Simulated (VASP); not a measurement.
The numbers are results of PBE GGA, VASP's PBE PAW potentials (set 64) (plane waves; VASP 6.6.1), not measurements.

VASP input:

### KPOINTS
```
Regular mesh
0
gamma
15 15 8
0 0 0
```

**POSCAR**
```
Co
2.510
  0.5000000000  -0.8660254980   0.0000000000
  0.5000000000   0.8660254980   0.0000000000
  0.0000000000   0.0000000000   1.6215139442
Co
2
Cartesian
  0.5000000000   0.2886757434   0.4053784861
  0.5000000000  -0.2886757434   1.2161354582
```

INCAR:
```
! general
SYSTEM   =  Co
PREC     =  Accurate
ENCUT    =  400   ! plane-wave cut-off (eV)
LREAL    =  .FALSE.
LASPH    =  .TRUE.

! electronic loop
EDIFF    =  1E-6   ! SCF stop (eV)
NELM     =  100
ALGO     =  Normal   ! blocked Davidson
LMAXMIX  =  4   ! l cut-off of mixed one-centre charges

! smearing
ISMEAR   =  1
SIGMA    =  0.1

! functional
GGA      =  PE

! spin
ISPIN    =  2   ! spin-polarised
MAGMOM   =  2*0

! ions
ISIF     =  2

! output
LWAVE    =  .FALSE.
LCHARG   =  .FALSE.
LORBIT   =  10
```

POTCAR, in this order: Co (PBE.64 set). Program: vasp_std.

The resulting files:

**OUTCAR**
```
 ion  position               nearest neighbor table
   1  0.333  0.667  0.250-   2 2.50   2 2.50   2 2.50   2 2.50   2 2.50   2 2.50
   2  0.667  0.333  0.750-   1 2.50   1 2.50   1 2.50   1 2.50   1 2.50   1 2.50
  LATTYP: Found a hexagonal cell.
 ALAT       =     2.5100002048
 C/A-ratio  =     1.6215138119
 Subroutine PRICEL returns:
 Original cell was already a primitive cell.
 Subroutine GETGRP returns: Found 24 space group operations
The static configuration has the point symmetry D_3d.
 The point group associated with its full space group is D_6h.
The dynamic configuration has the point symmetry D_3d.
The overall configuration has the point symmetry D_3d.
 Subroutine INISYM returns: Found 24 space group operations
 Subroutine IBZKPT returns following result:
 Found    135 irreducible k-points:

 Following reciprocal coordinates:
            Coordinates               Weight
  0.000000  0.000000  0.000000      1.000000
  0.066667  0.000000  0.000000      6.000000
  0.133333  0.000000  0.000000      6.000000
  0.200000  0.000000  0.000000      6.000000
  0.266667  0.000000  0.000000      6.000000
  0.333333  0.000000  0.000000      6.000000
  0.400000  0.000000  0.000000      6.000000
  0.466667  0.000000  0.000000      6.000000
  0.066667  0.066667  0.000000      6.000000
  0.133333  0.066667  0.000000     12.000000
  0.200000  0.066667  0.000000     12.000000
  0.266667  0.066667  0.000000     12.000000
  0.333333  0.066667  0.000000     12.000000
  0.400000  0.066667  0.000000     12.000000
  0.466667  0.066667  0.000000      6.000000
  0.133333  0.133333  0.000000      6.000000
  0.200000  0.133333  0.000000     12.000000
  0.266667  0.133333  0.000000     12.000000
  0.333333  0.133333  0.000000     12.000000
  0.400000  0.133333  0.000000     12.000000
  0.200000  0.200000  0.000000      6.000000
...
```

OSZICAR:
```
       N       E                     dE             d eps       ncg     rms          rms(c)
DAV:   1     0.758076338443E+02    0.75808E+02   -0.73170E+03  7070   0.155E+03
DAV:   2    -0.139424557602E+02   -0.89750E+02   -0.84064E+02  7050   0.275E+02
DAV:   3    -0.161527491388E+02   -0.22103E+01   -0.21098E+01  7560   0.606E+01
DAV:   4    -0.161819921068E+02   -0.29243E-01   -0.29224E-01  9791   0.565E+00
DAV:   5    -0.161824592039E+02   -0.46710E-03   -0.46708E-03  8078   0.624E-01    0.139E+01
DAV:   6    -0.141377899058E+02    0.20447E+01   -0.20998E+01  7130   0.919E+01    0.594E+00
DAV:   7    -0.135903252394E+02    0.54746E+00   -0.28584E+00  7175   0.333E+01    0.158E+00
DAV:   8    -0.135595430605E+02    0.30782E-01   -0.23729E-02 10552   0.265E+00    0.569E-01
DAV:   9    -0.135530314964E+02    0.65116E-02   -0.25361E-03 10412   0.667E-01    0.991E-02
DAV:  10    -0.135530476354E+02   -0.16139E-04   -0.98488E-05  7603   0.160E-01    0.415E-02
DAV:  11    -0.135530486479E+02   -0.10125E-05   -0.63207E-06  8680   0.400E-02    0.778E-03
DAV:  12    -0.135530489124E+02   -0.26451E-06   -0.33506E-07  3860   0.734E-03
   1 F= -.13553049E+02 E0= -.13552872E+02  d E =-.532144E-03  mag=    -0.0002
```

OUTCAR:
```
------------------------ aborting loop because EDIFF is reached ----------------------------------------
  FORCE on cell =-STRESS in cart. coord.  units (eV):
  Direction    XX          YY          ZZ          XY          YZ          ZX
  --------------------------------------------------------------------------------------
  Total       -2.2027073     -2.2027078     -2.4322434      0.0000000      0.0000000      0.0000000
  in kB     -158.9259579   -158.9259925   -175.4870578      0.0000000      0.0000000      0.0000000
  external PRESSURE =    -164.4463361 kB  Pullay stress =       0.0000000 kB
  volume of cell :       22.21
      direct lattice vectors                 reciprocal lattice vectors
     1.255000000 -2.173724000  0.000000000     0.398406375 -0.230020003  0.000000000
     1.255000000  2.173724000  0.000000000     0.398406375  0.230020003  0.000000000
     0.000000000  0.000000000  4.070000000     0.000000000  0.000000000  0.245700246
 POSITION                                       TOTAL-FORCE (eV/Angst)
 -----------------------------------------------------------------------------------
      1.25500      0.72458      1.01750        -0.000000      0.000000      0.000000
      1.25500     -0.72458      3.05250         0.000000     -0.000000      0.000000
 -----------------------------------------------------------------------------------
    total drift:                               -0.000024      0.000003     -0.000032
  FREE ENERGIE OF THE ION-ELECTRON SYSTEM (eV)
  ---------------------------------------------------
  free  energy   TOTEN  =       -13.5530489124 eV

  energy  without entropy=      -13.5525167680  energy(sigma->0) =      -13.55287153

 total charge

# of ion       s       p       d       tot
------------------------------------------
    1        0.472   0.493   7.260   8.226
    2        0.472   0.493   7.260   8.226
--------------------------------------------------
tot          0.943   0.987  14.521  16.451

 magnetization (x)

# of ion       s       p       d       tot
------------------------------------------
    1        0.000   0.000  -0.002  -0.002
    2        0.000   0.000  -0.002  -0.002
--------------------------------------------------
tot          0.000   0.000  -0.004  -0.004
```
(Selected blocks of OUTCAR.)

The compound is Co in the hcp structure. Started from zero moments, the run stayed in the non-magnetic state, not the ferromagnetic ground state of hcp Co, so the energy and pressure are those of non-magnetic Co. The cell was not relaxed at this level. The run is one of a series of settings (MAGMOM = 0 0 against the base run), some of them coarse on purpose.
